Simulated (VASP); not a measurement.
Level of theory: r2SCAN meta-GGA, VASP's PBE PAW potentials (set 64) (plane waves; VASP 6.6.1).

The input files of a VASP run:

**KPOINTS**
```
Automatic mesh
0
Gamma
5 5 5
0 0 0
```

**POSCAR**
```
SiS2
1
   -2.7677174299     2.8593512419     4.9027091568
    2.7677174299    -2.8593512419     4.9027091568
    2.7677174299     2.8593512419    -4.9027091568
Si S
2 4
Direct
  0.0000000000   0.7500000000   0.7500000000
  0.0000000000   0.2500000000   0.2500000000
  0.6807038194   0.8843995063   0.7963043131
  0.0880951931   0.3843995063   0.7036956869
  0.9119048069   0.6156004937   0.2963043131
  0.3192961806   0.1156004937   0.2036956869
```

### INCAR
```
NSW  =  60
LWAVE  =  F
IBRION  =  2   # conjugate gradients
ISMEAR  =  0
ALGO  =  Normal
METAGGA  =  R2SCAN
NELM  =  100   # most electronic steps
PREC  =  Accurate
ISIF  =  3   # ions, shape and volume
LCHARG  =  F
ENCUT  =  400
SYSTEM  =  SiS2
EDIFFG  =  -0.02
SIGMA  =  0.05
EDIFF  =  1E-6
LASPH  =  T   # aspherical one-centre terms
LMIXTAU  =  T
LREAL  =  F
```

POTCAR, in this order: Si S (PBE.64 set). Program: vasp_std.

Output

**OSZICAR**
```
       N       E                     dE             d eps       ncg     rms          rms(c)
DAV:   1     0.122817886034E+03    0.12282E+03   -0.11486E+04  1080   0.110E+03
DAV:   2    -0.489160610237E+02   -0.17173E+03   -0.16541E+03  1580   0.205E+02
DAV:   3    -0.609220103274E+02   -0.12006E+02   -0.11939E+02  1296   0.631E+01
DAV:   4    -0.611936252735E+02   -0.27161E+00   -0.27085E+00  1444   0.108E+01
DAV:   5    -0.611994589774E+02   -0.58337E-02   -0.58289E-02  1272   0.160E+00    0.186E+01
DAV:   6    -0.557535467387E+02    0.54459E+01   -0.22606E+00  1264   0.943E+00    0.139E+01
DAV:   7    -0.515144353287E+02    0.42391E+01   -0.13817E+00  1224   0.849E+00    0.139E+00
DAV:   8    -0.544761364100E+02   -0.29617E+01   -0.17383E+00  1148   0.922E+00    0.193E+00
DAV:   9    -0.537273417382E+02    0.74879E+00   -0.22664E-01  1180   0.424E+00    0.125E+00
DAV:  10    -0.541609897920E+02   -0.43365E+00   -0.18546E-01  1096   0.410E+00    0.481E-01
DAV:  11    -0.541709746710E+02   -0.99849E-02   -0.29774E-02  1268   0.151E+00    0.158E-01
DAV:  12    -0.541707294894E+02    0.24518E-03   -0.43599E-03  1224   0.694E-01    0.141E-01
DAV:  13    -0.541703231605E+02    0.40633E-03   -0.18508E-03  1224   0.452E-01    0.873E-02
DAV:  14    -0.541698299481E+02    0.49321E-03   -0.54252E-03  1096   0.716E-01    0.432E-02
DAV:  15    -0.541724900982E+02   -0.26602E-02   -0.99536E-04  1112   0.323E-01    0.483E-02
DAV:  16    -0.541727612742E+02   -0.27118E-03   -0.18420E-04  1280   0.118E-01    0.829E-03
DAV:  17    -0.541727514690E+02    0.98052E-05   -0.27758E-05  1200   0.498E-02    0.154E-02
DAV:  18    -0.541727592034E+02   -0.77344E-05   -0.26179E-06   932   0.182E-02    0.131E-02
DAV:  19    -0.541727706379E+02   -0.11435E-04   -0.40122E-06  1164   0.172E-02    0.587E-03
DAV:  20    -0.541727736701E+02   -0.30322E-05   -0.25377E-06   812   0.161E-02    0.165E-03
DAV:  21    -0.541727736587E+02    0.11427E-07   -0.52359E-07   656   0.588E-03
   1 F= -.54172774E+02 E0= -.54172774E+02  d E =-.541728E+02
       N       E                     dE             d eps       ncg     rms          rms(c)
DAV:   1    -0.541726287725E+02    0.14490E-03   -0.11655E-01  1252   0.200E+00    0.386E-01
DAV:   2    -0.541725718988E+02    0.56874E-04   -0.78398E-03  1216   0.568E-01    0.222E-01
DAV:   3    -0.541726063297E+02   -0.34431E-04   -0.70649E-04  1252   0.194E-01    0.112E-01
DAV:   4    -0.541725299519E+02    0.76378E-04   -0.20489E-04  1156   0.111E-01    0.211E-02
DAV:   5    -0.541725490429E+02   -0.19091E-04   -0.11804E-04  1188   0.976E-02    0.185E-02
DAV:   6    -0.541725867248E+02   -0.37682E-04   -0.22729E-05  1152   0.441E-02    0.993E-03
DAV:   7    -0.541725859508E+02    0.77401E-06   -0.68498E-06  1196   0.254E-02
   2 F= -.54172586E+02 E0= -.54172586E+02  d E =0.187708E-03
       N       E                     dE             d eps       ncg     rms          rms(c)
DAV:   1    -0.541733629035E+02   -0.77618E-03   -0.32773E-02  1252   0.106E+00    0.200E-01
DAV:   2    -0.541733767884E+02   -0.13885E-04   -0.22171E-03  1224   0.301E-01    0.120E-01
DAV:   3    -0.541733872388E+02   -0.10450E-04   -0.18983E-04  1252   0.996E-02    0.641E-02
DAV:   4    -0.541733584098E+02    0.28829E-04   -0.52875E-05  1176   0.558E-02    0.112E-02
DAV:   5    -0.541733597641E+02   -0.13543E-05   -0.32741E-05  1164   0.517E-02    0.103E-02
DAV:   6    -0.541733704847E+02   -0.10721E-04   -0.65764E-06  1140   0.250E-02    0.502E-03
DAV:   7    -0.541733677317E+02    0.27530E-05   -0.21987E-06   848   0.151E-02    0.107E-03
DAV:   8    -0.541733692333E+02   -0.15016E-05   -0.16903E-06   680   0.134E-02    0.994E-04
DAV:   9    -0.541733696385E+02   -0.40527E-06   -0.17447E-07   568   0.313E-03
   3 F= -.54173370E+02 E0= -.54173370E+02  d E =-.595980E-03
       N       E                     dE             d eps       ncg     rms          rms(c)
DAV:   1    -0.541737324892E+02   -0.36326E-03   -0.14414E-02  1156   0.653E-01    0.898E-02
DAV:   2    -0.541736452860E+02    0.87203E-04   -0.85699E-04  1288   0.181E-01    0.527E-02
DAV:   3    -0.541736216169E+02    0.23669E-04   -0.82545E-05  1204   0.582E-02    0.262E-02
DAV:   4    -0.541736158884E+02    0.57284E-05   -0.23256E-05  1252   0.304E-02    0.193E-02
DAV:   5    -0.541736140428E+02    0.18456E-05   -0.38217E-06  1176   0.199E-02    0.109E-02
DAV:   6    -0.541736121611E+02    0.18817E-05   -0.57222E-06  1116   0.234E-02    0.328E-03
DAV:   7    -0.541736119612E+02    0.19999E-06   -0.34931E-06  1108   0.170E-02
   4 F= -.54173612E+02 E0= -.54173612E+02  d E =-.242323E-03
```

### OUTCAR
```
------------------------ aborting loop because EDIFF is reached ----------------------------------------
  FORCE on cell =-STRESS in cart. coord.  units (eV):
  Direction    XX          YY          ZZ          XY          YZ          ZX
  --------------------------------------------------------------------------------------
  Total        0.0349957      0.0627236      0.0960561      0.0000000     -0.0000000      0.0000000
  in kB        0.3613711      0.6476930      0.9918893      0.0000000     -0.0000000      0.0000000
  external PRESSURE =       0.6669845 kB  Pullay stress =       0.0000000 kB
  volume of cell :      155.16
      direct lattice vectors                 reciprocal lattice vectors
    -2.769245731  2.857276935  4.902285113     0.000000000  0.174991788  0.101993252
     2.769245731 -2.857276935  4.902285113     0.180554580  0.000000000  0.101993252
     2.769245731  2.857276935 -4.902285113     0.180554580  0.174991788  0.000000000
 POSITION                                       TOTAL-FORCE (eV/Angst)
 -----------------------------------------------------------------------------------
      4.15387      0.00000      0.00000         0.000000     -0.000000      0.000000
      1.38462      0.00000      0.00000         0.000000     -0.000000      0.000000
      2.76925      1.69618      3.77092        -0.000000      0.013772      0.004399
      2.76925      1.16109     -1.13136         0.000000     -0.013772      0.004399
     -0.00000      1.69618      6.03365        -0.000000      0.013772     -0.004399
      0.00000      1.16109      1.13136         0.000000     -0.013772     -0.004399
 -----------------------------------------------------------------------------------
    total drift:                               -0.000000     -0.000000      0.000000
  FREE ENERGIE OF THE ION-ELECTRON SYSTEM (eV)
  ---------------------------------------------------
  free  energy   TOTEN  =       -54.1736119612 eV

  energy  without entropy=      -54.1736119612  energy(sigma->0) =      -54.17361196

 reached required accuracy - stopping structural energy minimisation
```
(Selected blocks of OUTCAR.)

File CONTCAR:
```
SiS2
   1.00000000000000
    -2.7692457307908125    2.8572769349844935    4.9022851125475890
     2.7692457307908125   -2.8572769349844935    4.9022851125475890
     2.7692457307908125    2.8572769349844935   -4.9022851125475890
  Si              S
     2     4
Direct
     0.0000000000000000    0.7500000000000000    0.7500000000000000
     0.0000000000000000    0.2500000000000000    0.2500000000000000
     0.6814271685433991    0.8846088753570879    0.7968182931863113
     0.0877905820707818    0.3846088753570878    0.7031817068136887
     0.9122094179292182    0.6153911246429121    0.2968182931863114
     0.3185728314566008    0.1153911246429122    0.2031817068136886
```

**OUTCAR**
```
 val. band max:        1.4359365232   @ k =   0.4000  -0.2000   0.2000

 cond. band min:       4.7310926526   @ k =  -0.4000   0.4000   0.4000


 Fermi energy:         1.7059915545

 k-point     1 :       0.0000    0.0000    0.0000
  band No.  band energies     occupation
      1     -13.7940      2.00000
      2     -11.6338      2.00000
      3     -11.0290      2.00000
      4     -10.9078      2.00000
      5      -6.3117      2.00000
      6      -4.5949      2.00000
      7      -3.4715      2.00000
      8      -2.5674      2.00000
      9      -2.4485      2.00000
     10      -1.3988      2.00000
     11      -1.3761      2.00000
     12      -0.5120      2.00000
     13      -0.2437      2.00000
     14       0.5553      2.00000
     15       0.6374      2.00000
     16       1.0120      2.00000
     17       5.5128      0.00000
     18       5.9586      0.00000
     19       6.0538      0.00000
     20       7.4032      0.00000

 k-point     2 :       0.2000   -0.0000    0.0000
  band No.  band energies     occupation
      1     -13.7592      2.00000
      2     -11.6355      2.00000
      3     -11.0744      2.00000
      4     -10.9499      2.00000
      5      -6.3197      2.00000
      6      -4.4701      2.00000
      7      -3.4759      2.00000
      8      -2.5282      2.00000
      9      -2.4299      2.00000
     10      -1.4381      2.00000
     11      -1.2822      2.00000
     12      -0.3230      2.00000
     13      -0.3135      2.00000
     14       0.1086      2.00000
     15       0.5603      2.00000
     16       1.1806      2.00000
     17       5.8508      0.00000
     18       6.0164      0.00000
     19       6.4537      0.00000
     20       7.0617      0.00000

 k-point     3 :       0.4000    0.0000   -0.0000
  band No.  band energies     occupation
      1     -13.6998      2.00000
      2     -11.6355      2.00000
      3     -11.1734      2.00000
      4     -10.9974      2.00000
      5      -6.3322      2.00000
...
```

The compound is SiS2 in the sg72 structure. This run relaxes it. Symmetry was kept, so distortions that lower it aren't found. The start is the result of an earlier pass.
